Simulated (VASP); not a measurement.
# LiAlH4 (P4/mmm) in VASP: notebook, part 3 of 3

VASP 6.6.1. Earlier steps stand in the parts before.

## (4) Single point, PBE

This run uses another cell than the first one, of 13.78 Å³/atom.

Input file INCAR:

```
ALGO = Normal ; EDIFF = 1E-7
ENCUT = 520 ; GGA = PE
ISIF = 2 ; ISMEAR = 0
LASPH = T ; LCHARG = T
LELF = T ; LREAL = F
LVHAR = T ; LWAVE = F
NBANDS = 14 ; NELM = 100
PREC = Accurate ; SIGMA = 0.1
```

Input file KPOINTS:

```
k-points
0
Gamma
  6 6 4
```

Input file POSCAR:

```
LiAlH4
1.0
    3.7253268400      0.0000000000      0.0000000000
    0.0000000000      3.7253268400      0.0000000000
    0.0000000000      0.0000000000      5.9575571500
Li Al H
1 1 4
Direct
    0.5000000000      0.5000000000      0.5000000000
    0.0000000000      0.0000000000      0.0000000000
    0.0000000000      0.0000000000      0.6841862900
    0.5000000000      0.0000000000      0.0000000000
    0.0000000000      0.5000000000      0.0000000000
    0.0000000000      0.0000000000      0.3158137100
```

Potentials or basis: VASP PAW PBE potentials, release 64 (Li_sv, Al, H).

The run is started by

```
$ cat potpaw_PBE.64/Li_sv/POTCAR potpaw_PBE.64/Al/POTCAR potpaw_PBE.64/H/POTCAR > POTCAR
$ mpirun -np 1 vasp_std > vasp.out
```

OUTCAR:

```text
EDIFF = 1E-7
   ENCUT = 520
   GGA = PE
   ISIF = 2
   ISMEAR = 0
   LASPH = T
   LREAL = F
   NELM = 100
   PREC = Accurate

 ion  position               nearest neighbor table
   1  0.500  0.500  0.500-
   2  0.000  0.000  0.000-   4 1.86   5 1.86   5 1.86   4 1.86   3 1.88   6 1.88
   3  0.000  0.000  0.684-   2 1.88
   4  0.500  0.000  0.000-   2 1.86   2 1.86
   5  0.000  0.500  0.000-   2 1.86   2 1.86
   6  0.000  0.000  0.316-   2 1.88

  LATTYP: Found a simple tetragonal cell.
 ALAT       =     3.7253268400
 C/A-ratio  =     1.5992038835

  Lattice vectors:

 A1 = (   3.7253268400,   0.0000000000,   0.0000000000)
 A2 = (   0.0000000000,   3.7253268400,   0.0000000000)
 A3 = (   0.0000000000,   0.0000000000,   5.9575571500)

Analysis of symmetry for initial positions (statically):
=====================================================================
 Subroutine PRICEL returns:
 Original cell was already a primitive cell.

 Routine SETGRP: Setting up the symmetry group for a
 simple tetragonal supercell.

 Subroutine GETGRP returns: Found 16 space group operations
 (whereof 16 operations were pure point group operations)
 out of a pool of 16 trial point group operations.

The static configuration has the point symmetry D_4h.

Analysis of symmetry for dynamics (positions and initial velocities):
=====================================================================
 Subroutine PRICEL returns:
 Original cell was already a primitive cell.

 Routine SETGRP: Setting up the symmetry group for a
 simple tetragonal supercell.

 Subroutine GETGRP returns: Found 16 space group operations
 (whereof 16 operations were pure point group operations)
 out of a pool of 16 trial point group operations.

The dynamic configuration has the point symmetry D_4h.

 Subroutine INISYM returns: Found 16 space group operations
 (whereof 16 operations are pure point group operations),
 and found     1 'primitive' translations

[... 141 lines left out ...]
 number of electron      10.0000000 magnetization

 number of electron       9.9999988 magnetization

 Free energy of the ion-electron system (eV)
  ---------------------------------------------------
  ext. energy  EPLUGINS =         0.00000000
  ---------------------------------------------------
  free energy    TOTEN  =       -18.49636955 eV

  energy without entropy =      -18.49636955  energy(sigma->0) =      -18.49636955

 E-fermi :   0.5545     XC(G=0):  -6.8889

 val. band max:        0.0633479725   @ k =   0.5000   0.0000   0.5000
 cond. band min:       1.2517157695   @ k =   0.3333   0.3333   0.0000
 fundamental gap:      1.1883677970
 Fermi energy:         0.5544816378

 k-point     1 :       0.0000    0.0000    0.0000
  band No.  band energies     occupation
      1     -48.3452      2.00000
      2      -7.5484      2.00000
      3      -2.7761      2.00000
      4      -2.5427      2.00000
      5      -0.7552      2.00000
      6       4.1342      0.00000
      7       4.2481      0.00000
      8       4.2481      0.00000
      9       6.2922      0.00000
     10       8.0111      0.00000
     11       8.0111      0.00000
     12       9.1449      0.00000
     13       9.5598      0.00000
     14      10.3298      0.00000
[... 377 lines left out ...]
      1     -48.3449      2.00000
      2      -5.7638      2.00000
      3      -4.0710      2.00000
      4      -3.6510      2.00000
      5       0.0633      2.00000
      6       1.6968      0.00000
      7       5.0582      0.00000
      8       5.3874      0.00000
      9       5.5281      0.00000
     10       6.3645      0.00000
     11       7.6698      0.00000
     12       8.7910      0.00000
     13       9.0154      0.00000
     14       9.6183      0.00000

 [... further k-points ...]

------------------------ aborting loop because EDIFF is reached ----------------------------------------

  FORCE on cell =-STRESS in cart. coord.  units (eV):
  Direction    XX          YY          ZZ          XY          YZ          ZX
  --------------------------------------------------------------------------------------
  -------------------------------------------------------------------------------------
  Total       -4.2744722     -4.2744722     -3.8025576      0.0000000      0.0000000      0.0000000
  in kB      -82.8316090    -82.8316090    -73.6867494      0.0000000      0.0000000      0.0000000
  external PRESSURE =     -79.7833225 kB  Pullay stress =       0.0000000 kB

 VOLUME and BASIS-vectors are now :
 -----------------------------------------------------------------------------
  energy-cutoff  :      520.00
  volume of cell :       82.68
      direct lattice vectors                 reciprocal lattice vectors
     3.725326840  0.000000000  0.000000000     0.268432823  0.000000000  0.000000000
     0.000000000  3.725326840  0.000000000     0.000000000  0.268432823  0.000000000
     0.000000000  0.000000000  5.957557150     0.000000000  0.000000000  0.167854034

 POSITION                                       TOTAL-FORCE (eV/Angst)
 -----------------------------------------------------------------------------------
      1.86266      1.86266      2.97878         0.000000     -0.000000      0.000000
      0.00000      0.00000      0.00000         0.000000     -0.000000      0.000000
      0.00000      0.00000      4.07608         0.000000      0.000000      0.943537
      1.86266      0.00000      0.00000         0.000000     -0.000000      0.000000
      0.00000      1.86266      0.00000         0.000000     -0.000000      0.000000
      0.00000      0.00000      1.88148        -0.000000      0.000000     -0.943537
 -----------------------------------------------------------------------------------
    total drift:                                0.000000      0.000000      0.000000

  FREE ENERGIE OF THE ION-ELECTRON SYSTEM (eV)
  ---------------------------------------------------
  free  energy   TOTEN  =       -18.4963695548 eV

  energy  without entropy=      -18.4963695548  energy(sigma->0) =      -18.49636955
```

stdout:

```text
POSCAR found type information on POSCAR LiAlH
 POSCAR found :  3 types and       6 ions
 scaLAPACK will be used
 LDA part: xc-table for (Slater+PW92), standard interpolation
 POSCAR, INCAR and KPOINTS ok, starting setup
 FFT: planning ... GRIDC
 FFT: planning ... GRID_SOFT
 FFT: planning ... GRID
 WAVECAR not read
 entering main loop
```

It took 19 s on 1 thread of AMD EPYC 9R45 (Zen 5), shared host; peak memory 0.16 GiB.

What came out:

| Item | Value |
| --- | --- |
| Free energy | -18.4964 eV |
| Largest force | 0.944 eV/Å |
| Band gap on the k mesh | 1.19 eV (least direct gap 1.63 eV) |

Forces on the atoms (eV/Å):
```
Li   0.000  0.000  0.000
Al   0.000  0.000  0.000
H    0.000  0.000  0.944
H    0.000  0.000  0.000
H    0.000  0.000  0.000
H    0.000  0.000 -0.944
```

Caveat: the cutoff is under 1.25 times the usual one of these potentials, so pressure, stress and relaxed cells hold a basis-set (Pulay) error. A k mesh can miss the band edges.

## (5) Single point, PBE

This run uses another cell than the first one, of 10.65 Å³/atom.

Input file INCAR:

```
  PREC = Accurate
  ENCUT = 520
  EDIFF = 1E-6
  ISMEAR = 0
  SIGMA = 0.1
  LREAL = F
  LASPH = T
  NELM = 100
  ALGO = Normal
  ISIF = 2
  LWAVE = F
  LCHARG = F
  GGA = PE
  NBANDS = 14
```

Input file KPOINTS:

```
Automatic mesh
0
Gamma
  6 6 4
```

Input file POSCAR:

```
LiAlH4
1.0
    3.3267753831      0.0000000000      0.0000000000
    0.0000000000      3.3267753831      0.0000000000
    0.0000000000      0.0000000000      5.7763450504
Li Al H
1 1 4
Direct
    0.5000000000      0.5000000000      0.5000000000
    0.0000000000      0.0000000000      0.0000000000
    0.0000000000      0.0000000000      0.6971748968
    0.5000000000      0.0000000000      0.0000000000
    0.0000000000      0.5000000000      0.0000000000
    0.0000000000      0.0000000000      0.3028251032
```

The run is started by

```
$ cat potpaw_PBE.64/Li_sv/POTCAR potpaw_PBE.64/Al/POTCAR potpaw_PBE.64/H/POTCAR > POTCAR
$ mpirun -np 1 vasp_std > vasp.out
```

It took 14 s on 1 thread of AMD EPYC 9R45 (Zen 5), shared host; peak memory 0.16 GiB.

The run converged. Its results:

| Quantity | Value |
| --- | --- |
| Free energy | -19.1644 eV |
| Band gap on the k mesh | 1.84 eV |

Levels at points of the mesh, in eV from the valence-band top:
```tsv
k point	band 1	band 2	band 3	band 4	band 5	band 6	band 7	band 8	band 9	band 10
(0.00, 0.00, 0.00)	-47.62	-8.93	-3.61	-3.01	-0.82	5.41	5.61	5.61	7.62	9.58
(0.50, 0.00, 0.00)	-47.62	-6.79	-5.07	-2.41	-1.92	3.29	3.30	5.30	7.42	10.09
(0.50, 0.50, 0.00)	-47.62	-4.22	-4.22	-3.88	-1.52	3.10	3.41	3.87	3.87	6.11
(0.00, 0.00, 0.50)	-47.62	-8.79	-5.10	-0.81	-0.69	4.30	5.86	5.86	7.16	7.37
(0.50, 0.00, 0.50)	-47.62	-6.55	-5.05	-3.99	0.00	1.84	5.34	5.76	7.52	8.72
(0.50, 0.50, 0.50)	-47.62	-4.19	-4.19	-3.17	-2.78	2.93	2.93	3.37	5.12	6.81
```

Caveat: the cutoff is under 1.25 times the usual one of these potentials, so pressure, stress and relaxed cells hold a basis-set (Pulay) error. A k mesh can miss the band edges.

## (6) Summary

| task | cell | k mesh | cutoff (eV) | smearing | gap on the mesh (eV) | largest force (eV/Å) |
| --- | --- | --- | --- | --- | --- | --- |
| single point | a = 3.322, b = 3.322, c = 5.775 Å, 6 atoms, atomic positions A | 8 × 8 × 6 | 520 | gaussian 0.02 eV | 1.85 | 0.01 |
| relaxation of cell and atoms | relaxed from a = 3.327, b = 3.327, c = 5.776 Å, 6 atoms, atomic positions A | 8 × 8 × 6 | 600 | gaussian 0.02 eV | 1.85 | 0.01 |
| single point | a = 3.725, b = 3.725, c = 5.958 Å, 6 atoms, atomic positions B | 6 × 6 × 4 | 520 | gaussian 0.1 eV | 1.19 | 0.94 |
| single point | a = 3.327, b = 3.327, c = 5.776 Å, 6 atoms, atomic positions A | 6 × 6 × 4 | 520 | gaussian 0.1 eV | 1.84 | - |

Alike in all rows: level PBE; potentials or basis VASP PAW PBE potentials, release 64 (Li_sv, Al, H); no spin polarisation.

Caveats: the cutoff is under 1.25 times the usual one of these potentials, so pressure, stress and relaxed cells hold a basis-set (Pulay) error.

Total energies depend on the potentials used, so only differences within one code and one set of settings carry meaning.
